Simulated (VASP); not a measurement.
# EuBrO (P4/nmm) in VASP: single point with PBEsol+U

Aim: the single point of EuBrO with PBEsol+U.

Program: VASP 6.6.1. These are calculated values, not measurements. Logs are shortened: lines on timing, memory, paths and dates and some standing lists are left out, and cuts for length are marked.

## 1. Starting point

Symmetry: P4/nmm, No. 129, tetragonal system. The conventional cell has a = 4.121 Å, b = 4.121 Å, c = 7.266 Å, α = 90.00°, β = 90.00°, γ = 90.00°. Around Eu (site symmetry 4mm) lie 4 O at 2.55 Å. O (site symmetry -4m2) has 4 Eu at 2.55 Å and 4 O at 2.91 Å as nearest neighbours. Br (site symmetry 4mm) is surrounded by 5 Eu at 3.10 to 3.23 Å and 4 O at 3.27 Å.

The cell comes from a database or a generator and needn't be the stable form of this composition.

## 2. Single point, PBEsol+U, collinear spin, twin_end start

INCAR reads:

```
SYSTEM = EuBrO
ALGO     = Normal         ! electronic algorithm
EDIFF    = 1E-7           ! SCF threshold, eV
ENCUT    = 520            ! plane-wave cutoff, eV
GGA      = PS             ! functional
ISIF     = 2              ! what is computed and relaxed
ISMEAR   = 0              ! smearing method
ISPIN    = 2              ! spin polarisation
LASPH    = .True.         ! aspherical terms in the spheres
LCHARG   = .True.         ! write CHGCAR
LDAU     = .True.         ! DFT+U
LDAUJ    = 0 0 0        
LDAUL    = 3 -1 -1        ! shell
LDAUPRINT= 1            
LDAUTYPE = 2            
LDAUU    = 3 0 0          ! U, eV
LELF     = .True.         ! ELF
LMAXMIX  = 6              ! l up to which the mixer works
LORBIT   = 11             ! projections on sites
LREAL    = .False.        ! projectors in reciprocal space
LVHAR    = .True.       
LWAVE    = .False.        ! write WAVECAR
MAGMOM   = 6.95 6.95 -0.51 -0.51 -0.04 -0.04 ! initial moments
NBANDS   = 43             ! bands
NELM     = 150            ! most SCF steps
PREC     = Accurate       ! precision mode
SIGMA    = 0.05           ! smearing width, eV
```

KPOINTS reads:

```
k-points
0
Gamma
  5 5 3
  0 0 0
```

POSCAR reads:

```
EuBrO
1.0
    4.1213098800      0.0000000000      0.0000000000
    0.0000000000      4.1213098800      0.0000000000
    0.0000000000      0.0000000000      7.2659395000
Eu O Br
2 2 2
Direct
    0.5000000000      0.0000000000      0.2058000000
    0.0000000000      0.5000000000      0.7942000000
    0.0000000000      0.0000000000      0.0000000000
    0.5000000000      0.5000000000      0.0000000000
    0.5000000000      0.0000000000      0.6497000000
    0.0000000000      0.5000000000      0.3503000000
```

Potentials or basis: VASP PAW PBE potentials, release 64 (Eu, O, Br).

Launch:

```
cat potpaw_PBE.64/Eu/POTCAR potpaw_PBE.64/O/POTCAR potpaw_PBE.64/Br/POTCAR > POTCAR
mpirun -np 1 vasp_std > vasp.out
```

OUTCAR:

```text
SYSTEM = EuBrO
   EDIFF = 1E-7
   ENCUT = 520
   GGA = PS
   ISIF = 2
   ISMEAR = 0
   ISPIN = 2
   LASPH = .True.
   LORBIT = 11
   LREAL = .False.
   NELM = 150
   PREC = Accurate

 ion  position               nearest neighbor table
   1  0.500  0.000  0.206-   3 2.55   4 2.55   4 2.55   3 2.55   6 3.10   6 3.10   6 3.10   6 3.10

   2  0.000  0.500  0.794-   3 2.55   4 2.55   3 2.55   4 2.55   5 3.10   5 3.10   5 3.10   5 3.10

   3  0.000  0.000  0.000-   2 2.55   2 2.55   1 2.55   1 2.55
   4  0.500  0.500  0.000-   2 2.55   2 2.55   1 2.55   1 2.55
   5  0.500  0.000  0.650-   2 3.10   2 3.10   2 3.10   2 3.10
   6  0.000  0.500  0.350-   1 3.10   1 3.10   1 3.10   1 3.10

  LATTYP: Found a simple tetragonal cell.
 ALAT       =     4.1213098800
 C/A-ratio  =     1.7630170289

  Lattice vectors:

 A1 = (   4.1213098800,   0.0000000000,   0.0000000000)
 A2 = (   0.0000000000,   4.1213098800,   0.0000000000)
 A3 = (   0.0000000000,   0.0000000000,   7.2659395000)

Analysis of symmetry for initial positions (statically):
=====================================================================
 Subroutine PRICEL returns:
 Original cell was already a primitive cell.

 Routine SETGRP: Setting up the symmetry group for a
 simple tetragonal supercell.

 Subroutine GETGRP returns: Found 16 space group operations
 (whereof  8 operations were pure point group operations)
 out of a pool of 16 trial point group operations.

The static configuration has the point symmetry D_2d.
 The point group associated with its full space group is D_4h.

Analysis of symmetry for dynamics (positions and initial velocities):
=====================================================================
 Subroutine PRICEL returns:
 Original cell was already a primitive cell.

 Routine SETGRP: Setting up the symmetry group for a
 simple tetragonal supercell.

 Subroutine GETGRP returns: Found 16 space group operations
 (whereof  8 operations were pure point group operations)
 out of a pool of 16 trial point group operations.

The dynamic configuration has the point symmetry D_2d.
 The point group associated with its full space group is D_4h.

Analysis of structural, dynamic, and magnetic symmetry:
=====================================================================
 Subroutine PRICEL returns:
 Original cell was already a primitive cell.

 Routine SETGRP: Setting up the symmetry group for a
 simple tetragonal supercell.

 Subroutine GETGRP returns: Found 16 space group operations
 (whereof  8 operations were pure point group operations)
 out of a pool of 16 trial point group operations.

The overall configuration has the point symmetry D_2d.
 The point group associated with its full space group is D_4h.

 Subroutine INISYM returns: Found 16 space group operations
 (whereof  8 operations are pure point group operations),
 and found     1 'primitive' translations

----------------------------------------------------------------------------------------

                                     Primitive cell

[... 190 lines left out ...]
  0.0000 -0.0000  0.0000 -0.0000  0.0000  0.0090 -0.0000
  0.0000  0.0000 -0.0000  0.0000  0.0005 -0.0000  0.0041

 occupancies and eigenvectors

  o =  0.0025  v =  0.0000  0.0000  0.0000  0.0000  0.0000  0.0000  0.0000 -0.2818  0.0000 -0.9595 -0.0000  0.0001  0.0000 -0.0000      0.0000  0.0000  0.0000  0.0000  0.0000  0.0000  0.0000  0.0000  0.0000  0.0000  0.0000  0.0000  0.0000  0.0000
  o =  0.0025  v =  0.0000  0.0000  0.0000  0.0000  0.0000  0.0000  0.0000  0.0000 -0.0000  0.0001 -0.0000  0.9595  0.0000 -0.2818      0.0000  0.0000  0.0000  0.0000  0.0000  0.0000  0.0000  0.0000  0.0000  0.0000  0.0000  0.0000  0.0000  0.0000
  o =  0.0042  v =  0.0000  0.0000  0.0000  0.0000  0.0000  0.0000  0.0000  0.0002  0.0000 -0.0001 -0.0000 -0.2818  0.0000 -0.9595      0.0000  0.0000  0.0000  0.0000  0.0000  0.0000  0.0000  0.0000  0.0000  0.0000  0.0000  0.0000  0.0000  0.0000
  o =  0.0042  v =  0.0000  0.0000  0.0000  0.0000  0.0000  0.0000  0.0000  0.9595  0.0000 -0.2818 -0.0000  0.0001 -0.0000  0.0002      0.0000  0.0000  0.0000  0.0000  0.0000  0.0000  0.0000  0.0000  0.0000  0.0000  0.0000  0.0000  0.0000  0.0000
  o =  0.0044  v =  0.0000  0.0000  0.0000  0.0000  0.0000  0.0000  0.0000 -0.0000  1.0000  0.0000  0.0000  0.0000 -0.0000  0.0000      0.0000  0.0000  0.0000  0.0000  0.0000  0.0000  0.0000  0.0000  0.0000  0.0000  0.0000  0.0000  0.0000  0.0000
  o =  0.0050  v =  0.0000  0.0000  0.0000  0.0000  0.0000  0.0000  0.0000  0.0000 -0.0000 -0.0000  1.0000  0.0000  0.0000 -0.0000      0.0000  0.0000  0.0000  0.0000  0.0000  0.0000  0.0000  0.0000  0.0000  0.0000  0.0000  0.0000  0.0000  0.0000
  o =  0.0090  v =  0.0000  0.0000  0.0000  0.0000  0.0000  0.0000  0.0000 -0.0000 -0.0000 -0.0000  0.0000 -0.0000 -1.0000  0.0000      0.0000  0.0000  0.0000  0.0000  0.0000  0.0000  0.0000  0.0000  0.0000  0.0000  0.0000  0.0000  0.0000  0.0000
  o =  0.4080  v = -0.0000  0.0000 -0.0000  0.0000 -0.0000  1.0000 -0.0000  0.0000  0.0000  0.0000  0.0000  0.0000  0.0000  0.0000      0.0000  0.0000  0.0000  0.0000  0.0000  0.0000  0.0000  0.0000  0.0000  0.0000  0.0000  0.0000  0.0000  0.0000
  o =  0.9840  v =  0.0000  0.0000 -0.0001 -0.0000 -0.8037 -0.0000 -0.5950  0.0000  0.0000  0.0000  0.0000  0.0000  0.0000  0.0000      0.0000  0.0000  0.0000  0.0000  0.0000  0.0000  0.0000  0.0000  0.0000  0.0000  0.0000  0.0000  0.0000  0.0000
  o =  0.9840  v = -0.5950  0.0000  0.8037  0.0000 -0.0001 -0.0000 -0.0000  0.0000  0.0000  0.0000  0.0000  0.0000  0.0000  0.0000      0.0000  0.0000  0.0000  0.0000  0.0000  0.0000  0.0000  0.0000  0.0000  0.0000  0.0000  0.0000  0.0000  0.0000
  o =  0.9886  v =  0.0001  0.0000  0.0001 -0.0000 -0.5950  0.0000  0.8037  0.0000  0.0000  0.0000  0.0000  0.0000  0.0000  0.0000      0.0000  0.0000  0.0000  0.0000  0.0000  0.0000  0.0000  0.0000  0.0000  0.0000  0.0000  0.0000  0.0000  0.0000
  o =  0.9886  v =  0.8037  0.0000  0.5950  0.0000  0.0001 -0.0000 -0.0001  0.0000  0.0000  0.0000  0.0000  0.0000  0.0000  0.0000      0.0000  0.0000  0.0000  0.0000  0.0000  0.0000  0.0000  0.0000  0.0000  0.0000  0.0000  0.0000  0.0000  0.0000
  o =  0.9893  v = -0.0000  1.0000 -0.0000 -0.0000  0.0000 -0.0000 -0.0000  0.0000  0.0000  0.0000  0.0000  0.0000  0.0000  0.0000      0.0000  0.0000  0.0000  0.0000  0.0000  0.0000  0.0000  0.0000  0.0000  0.0000  0.0000  0.0000  0.0000  0.0000
  o =  0.9895  v = -0.0000 -0.0000 -0.0000 -1.0000  0.0000  0.0000 -0.0000  0.0000  0.0000  0.0000  0.0000  0.0000  0.0000  0.0000      0.0000  0.0000  0.0000  0.0000  0.0000  0.0000  0.0000  0.0000  0.0000  0.0000  0.0000  0.0000  0.0000  0.0000

 number of electron      60.0000017 magnetization      12.0001582

 Free energy of the ion-electron system (eV)
  ---------------------------------------------------
  ext. energy  EPLUGINS =         0.00000000
  ---------------------------------------------------
  free energy    TOTEN  =       -49.65685809 eV

  energy without entropy =      -49.65119473  energy(sigma->0) =      -49.65402641

 E-fermi :   2.2895     XC(G=0): -10.2972

 val. band max:        2.2680963165   @ k =   0.2000   0.0000   0.0000
 cond. band min:       2.2905033746   @ k =   0.2000   0.0000   0.3333
 fundamental gap:      0.0224070581
 Fermi energy:         2.2895197314

 spin component 1

 k-point     1 :       0.0000    0.0000    0.0000
  band No.  band energies     occupation
      1     -38.4841      1.00000
      2     -38.4736      1.00000
      3     -17.3535      1.00000
      4     -17.0032      1.00000
      5     -17.0032      1.00000
      6     -16.9569      1.00000
[... 529 lines left out ...]
     41       7.7326      0.00000
     42       8.0469      0.00000
 Fermi energy:         2.2895197314

 spin component 2

 k-point     1 :       0.0000    0.0000    0.0000
  band No.  band energies     occupation
      1     -35.6122      1.00000
      2     -35.5967      1.00000
      3     -15.8084      1.00000
      4     -14.9510      1.00000
      5     -14.9510      1.00000
      6     -14.8939      1.00000
[... 529 lines left out ...]
     41       8.6389      0.00000
     42       8.8625      0.00000
 [bands above 42 left out]

------------------------ aborting loop because EDIFF is reached ----------------------------------------

  FORCE on cell =-STRESS in cart. coord.  units (eV):
  Direction    XX          YY          ZZ          XY          YZ          ZX
  --------------------------------------------------------------------------------------
  -------------------------------------------------------------------------------------
  Total       -5.4557249     -5.4557249     -7.3537676      0.0000000      0.0000000      0.0000000
  in kB      -70.8273067    -70.8273067    -95.4680748      0.0000000      0.0000000      0.0000000
  external PRESSURE =     -79.0408961 kB  Pullay stress =       0.0000000 kB

 VOLUME and BASIS-vectors are now :
 -----------------------------------------------------------------------------
  energy-cutoff  :      520.00
  volume of cell :      123.41
      direct lattice vectors                 reciprocal lattice vectors
     4.121309880  0.000000000  0.000000000     0.242641303  0.000000000  0.000000000
     0.000000000  4.121309880  0.000000000     0.000000000  0.242641303  0.000000000
     0.000000000  0.000000000  7.265939500     0.000000000  0.000000000  0.137628451

 POSITION                                       TOTAL-FORCE (eV/Angst)
 -----------------------------------------------------------------------------------
      2.06065      0.00000      1.49533        -0.000000      0.000000     -3.254995
      0.00000      2.06065      5.77061         0.000000     -0.000000      3.254995
      0.00000      0.00000      0.00000         0.000000     -0.000000     -0.000000
      2.06065      2.06065      0.00000         0.000000     -0.000000     -0.000000
      2.06065      0.00000      4.72068         0.000000      0.000000     -0.635721
      0.00000      2.06065      2.54526         0.000000      0.000000      0.635721
 -----------------------------------------------------------------------------------
    total drift:                                0.000000     -0.000000     -0.000000

  FREE ENERGIE OF THE ION-ELECTRON SYSTEM (eV)
  ---------------------------------------------------
  free  energy   TOTEN  =       -49.6568580867 eV

  energy  without entropy=      -49.6511947333  energy(sigma->0) =      -49.65402641

 total charge

# of ion       s       p       d       f       tot
--------------------------------------------------
    1        2.026   5.700   0.371   6.357  14.454
    2        2.026   5.700   0.371   6.357  14.454
    3        1.563   3.300   0.000   0.000   4.863
    4        1.563   3.300   0.000   0.000   4.863
    5        1.599   3.283   0.013   0.000   4.895
    6        1.599   3.283   0.013   0.000   4.895
--------------------------------------------------
tot         10.378  24.565   0.767  12.713  48.423

 magnetization (x)

# of ion       s       p       d       f       tot
--------------------------------------------------
    1       -0.009  -0.100   0.054   6.295   6.240
    2       -0.009  -0.100   0.054   6.295   6.240
    3       -0.007  -0.355   0.000   0.000  -0.362
    4       -0.007  -0.355   0.000   0.000  -0.362
    5       -0.001  -0.033   0.002   0.000  -0.033
    6       -0.001  -0.033   0.002   0.000  -0.033
--------------------------------------------------
tot         -0.035  -0.977   0.112  12.590  11.689
```

Run time: 6.6 min. Hardware: 1 thread of Intel Xeon Platinum 8488C (Sapphire Rapids), shared host; peak memory 0.34 GiB.

Results:

- Free energy: -49.6569 eV
- Pressure: -7.9 GPa
- Largest force: 3.255 eV/Å
- Band gap on the k mesh: none (metal or under the smearing width)
- Net moment: 12.00 μB per cell
- Site moments: Eu +6.24; O -0.36; Br -0.03 μB
- Valence electrons inside the program's atomic spheres: Eu 14.45; O 4.86; Br 4.89

Forces on the atoms (eV/Å):
```
Eu   0.000  0.000 -3.255
Eu   0.000  0.000  3.255
O    0.000  0.000  0.000
O    0.000  0.000  0.000
Br   0.000  0.000 -0.636
Br   0.000  0.000  0.636
```

Stress tensor (GPa, compression positive):
```
-7.08  0.00  0.00
 0.00 -7.08  0.00
 0.00  0.00 -9.55
```

Eigenvalues of the final occupation matrices:
```tsv
site	spin	trace	eigenvalues
site 1 f	1	6.33	0.41 0.98 0.98 0.99 0.99 0.99 0.99
site 1 f	2	0.03	0.00 0.00 0.00 0.00 0.00 0.01 0.01
site 2 f	1	6.33	0.41 0.98 0.98 0.99 0.99 0.99 0.99
site 2 f	2	0.03	0.00 0.00 0.00 0.00 0.00 0.01 0.01
```

Caveat: the PAW data sets were made with another functional, which shifts forces and pressure a little; spin-orbit coupling is left out, which moves the levels of the heavy elements. The state reached can hang on the start; a lower one may exist.
